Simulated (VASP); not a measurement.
These are optB88-vdW, VASP's PBE PAW potentials (set 64) (plane waves; VASP) values and carry that method's errors.

Input for VASP

**INCAR**
```
ISMEAR=1   ! Methfessel-Paxton
ENCUT=480   ! plane-wave cut-off (eV)
PARAM1=0.1833333333
AGGAC=0.0
IBRION=2   ! conjugate gradients
EDIFF=1E-6
PARAM2=0.22
SYSTEM=TiSe2
NSW=60   ! most ionic steps
GGA=BO
LUSE_VDW=T
ALGO=Normal
LWAVE=F
NELM=100
LCHARG=F
LASPH=T   ! aspherical one-centre terms
ISIF=3   ! ions, shape and volume
SIGMA=0.1
LMAXMIX=4   ! l cut-off of mixed one-centre charges
EDIFFG=-0.02
PREC=Accurate
LREAL=F
```

### KPOINTS
```
Automatic mesh
0
Gamma
9 9 5
0 0 0
```

### POSCAR
```
TiSe2
1
    3.4738505263     0.0000000000    -0.0000000000
   -1.7369252631     3.0084428714    -0.0000000000
    0.0000000000     0.0000000000     6.0229590557
Ti Se
1 2
Direct
  0.0000000000   1.0000000000   1.0000000000
  0.3333330000   0.6666670000   0.2568577419
  0.6666670000   0.3333330000   0.7431422581
```

POTCAR, in this order: Ti_sv Se (PBE.64 set). Program: vasp_std.

The resulting files:

OSZICAR:
```
       N       E                     dE             d eps       ncg     rms          rms(c)
DAV:   1     0.201045433587E+03    0.20105E+03   -0.11265E+04  1600   0.140E+03
DAV:   2     0.511225115622E+01   -0.19593E+03   -0.19382E+03  1744   0.360E+02
DAV:   3    -0.143091851514E+02   -0.19421E+02   -0.18817E+02  2496   0.102E+02
DAV:   4    -0.148315956657E+02   -0.52241E+00   -0.52224E+00  2048   0.171E+01
DAV:   5    -0.148508646250E+02   -0.19269E-01   -0.19268E-01  2440   0.275E+00    0.125E+01
DAV:   6    -0.138456702521E+02    0.10052E+01   -0.48801E+01  2200   0.486E+01    0.120E+01
DAV:   7    -0.122908947767E+02    0.15548E+01   -0.32102E+01  2232   0.370E+01    0.498E+00
DAV:   8    -0.120402094203E+02    0.25069E+00   -0.35836E+00  2000   0.140E+01    0.178E+00
DAV:   9    -0.120110951079E+02    0.29114E-01   -0.24179E-01  1968   0.386E+00    0.576E-01
DAV:  10    -0.120099096036E+02    0.11855E-02   -0.38183E-02  2096   0.147E+00    0.214E-01
DAV:  11    -0.120102103399E+02   -0.30074E-03   -0.10166E-02  2064   0.686E-01    0.141E-01
DAV:  12    -0.120098775761E+02    0.33276E-03   -0.17866E-03  2056   0.283E-01    0.374E-02
DAV:  13    -0.120098773726E+02    0.20358E-06   -0.39163E-05  1944   0.528E-02    0.228E-02
DAV:  14    -0.120098689211E+02    0.84515E-05   -0.60759E-05  2360   0.491E-02    0.386E-03
DAV:  15    -0.120098691817E+02   -0.26059E-06   -0.11335E-06   968   0.111E-02
   1 F= -.12009869E+02 E0= -.12009799E+02  d E =-.120099E+02
       N       E                     dE             d eps       ncg     rms          rms(c)
DAV:   1    -0.133465978843E+02   -0.13367E+01   -0.28735E+01  1968   0.655E+01    0.112E+01
DAV:   2    -0.143134178914E+02   -0.96682E+00   -0.46584E+01  2040   0.534E+01    0.782E+00
DAV:   3    -0.120755783323E+02    0.22378E+01   -0.83961E+00  2032   0.210E+01    0.179E+00
DAV:   4    -0.120830410490E+02   -0.74627E-02   -0.22056E+00  2064   0.694E+00    0.217E+00
DAV:   5    -0.120341986214E+02    0.48842E-01   -0.15411E+00  2128   0.805E+00    0.136E+00
DAV:   6    -0.120156407344E+02    0.18558E-01   -0.22226E-01  2032   0.349E+00    0.222E-01
DAV:   7    -0.120204397741E+02   -0.47990E-02   -0.10445E-02  2712   0.710E-01    0.292E-01
DAV:   8    -0.120194581209E+02    0.98165E-03   -0.87754E-03  2032   0.732E-01    0.780E-02
DAV:   9    -0.120195780034E+02   -0.11988E-03   -0.18801E-03  2424   0.248E-01    0.835E-02
DAV:  10    -0.120195686488E+02    0.93546E-05   -0.53128E-05  1712   0.594E-02    0.662E-02
DAV:  11    -0.120195449718E+02    0.23677E-04   -0.11055E-04  2040   0.676E-02    0.182E-02
DAV:  12    -0.120195407638E+02    0.42080E-05   -0.59605E-05  2368   0.440E-02    0.829E-03
DAV:  13    -0.120195404015E+02    0.36233E-06   -0.11478E-06   888   0.983E-03
   2 F= -.12019540E+02 E0= -.12019312E+02  d E =-.967122E-02
       N       E                     dE             d eps       ncg     rms          rms(c)
DAV:   1    -0.122908765032E+02   -0.27134E+00   -0.57973E+00  1856   0.289E+01    0.430E+00
DAV:   2    -0.122428775091E+02    0.47999E-01   -0.39603E+00  1984   0.166E+01    0.302E+00
DAV:   3    -0.120647221475E+02    0.17816E+00   -0.23690E+00  2280   0.943E+00    0.137E+00
DAV:   4    -0.120370513035E+02    0.27671E-01   -0.22591E-01  1856   0.418E+00    0.310E-01
DAV:   5    -0.120395890475E+02   -0.25377E-02   -0.13284E-02  2048   0.877E-01    0.201E-01
DAV:   6    -0.120409650973E+02   -0.13760E-02   -0.24245E-03  2752   0.218E-01    0.135E-01
DAV:   7    -0.120414871703E+02   -0.52207E-03   -0.54322E-04  1744   0.163E-01    0.339E-02
DAV:   8    -0.120415591519E+02   -0.71982E-04   -0.43474E-04  2488   0.859E-02    0.262E-02
DAV:   9    -0.120415636935E+02   -0.45417E-05   -0.32226E-05  1816   0.487E-02    0.780E-03
DAV:  10    -0.120415636658E+02    0.27708E-07   -0.13283E-06  1032   0.117E-02
   3 F= -.12041564E+02 E0= -.12041380E+02  d E =-.316945E-01
       N       E                     dE             d eps       ncg     rms          rms(c)
DAV:   1    -0.120528450418E+02   -0.11281E-01   -0.40178E-01  1760   0.789E+00    0.592E-01
DAV:   2    -0.120476773012E+02    0.51677E-02   -0.22883E-02  1680   0.143E+00    0.315E-01
DAV:   3    -0.120458245093E+02    0.18528E-02   -0.62194E-03  2456   0.688E-01    0.978E-02
DAV:   4    -0.120458279727E+02   -0.34634E-05   -0.79045E-04  1864   0.258E-01    0.514E-02
DAV:   5    -0.120458193366E+02    0.86361E-05   -0.55845E-04  2408   0.141E-01    0.516E-02
DAV:   6    -0.120458088519E+02    0.10485E-04   -0.12364E-04  2024   0.797E-02    0.155E-02
DAV:   7    -0.120458090609E+02   -0.20902E-06   -0.35881E-06  1888   0.166E-02
   4 F= -.12045809E+02 E0= -.12045586E+02  d E =-.424540E-02
       N       E                     dE             d eps       ncg     rms          rms(c)
DAV:   1    -0.120485609346E+02   -0.27521E-02   -0.12411E-01  1760   0.439E+00    0.326E-01
DAV:   2    -0.120469712101E+02    0.15897E-02   -0.70804E-03  1680   0.784E-01    0.177E-01
DAV:   3    -0.120464339156E+02    0.53729E-03   -0.22110E-03  2384   0.439E-01    0.741E-02
DAV:   4    -0.120464104464E+02    0.23469E-04   -0.67241E-04  2072   0.201E-01    0.352E-02
DAV:   5    -0.120463972961E+02    0.13150E-04   -0.19231E-04  2352   0.778E-02    0.259E-02
DAV:   6    -0.120463963726E+02    0.92353E-06   -0.26963E-05  2272   0.403E-02    0.726E-03
DAV:   7    -0.120463963785E+02   -0.59113E-08   -0.80239E-07  1064   0.744E-03
   5 F= -.12046396E+02 E0= -.12046188E+02  d E =-.483271E-02
```

File OUTCAR:
```
------------------------ aborting loop because EDIFF is reached ----------------------------------------
  FORCE on cell =-STRESS in cart. coord.  units (eV):
  Direction    XX          YY          ZZ          XY          YZ          ZX
  --------------------------------------------------------------------------------------
  Total       -0.0023457     -0.0023457      0.0496678     -0.0000000      0.0000000      0.0000000
  in kB       -0.0571418     -0.0571418      1.2099029     -0.0000000      0.0000000      0.0000000
  external PRESSURE =       0.3652064 kB  Pullay stress =       0.0000000 kB
  volume of cell :       65.77
      direct lattice vectors                 reciprocal lattice vectors
     3.550271438  0.000000000 -0.000000000     0.281668604  0.162621441 -0.000000000
    -1.775135719  3.074625327  0.000000000    -0.000000000  0.325242881 -0.000000000
     0.000000000  0.000000000  6.025329890     0.000000000 -0.000000000  0.165966017
  FREE ENERGIE OF THE ION-ELECTRON SYSTEM (eV)
  ---------------------------------------------------
  free  energy   TOTEN  =       -12.0463963785 eV

  energy  without entropy=      -12.0457701207  energy(sigma->0) =      -12.04618763

 reached required accuracy - stopping structural energy minimisation
```
(Selected blocks of OUTCAR.)

### CONTCAR
```
TiSe2
   1.00000000000000
     3.5502714378972779    0.0000000000012841   -0.0000000000000000
    -1.7751357188964270    3.0746253266554469    0.0000000000000000
     0.0000000000000000    0.0000000000000000    6.0253298901684271
  Ti              Se
     1     2
Direct
     0.0000000000000000    0.0000000000000000    0.0000000000000000
     0.3333330000000032    0.6666669999999968    0.2562757104207904
     0.6666669999999968    0.3333330000000032    0.7437242895792097
```

Energy and stress use the plane-wave basis of the starting cell.

The compound is TiSe2 in the 1T layered structure. This run relaxes it. Symmetry was kept, so distortions that lower it aren't found. The start is the result of an earlier pass.
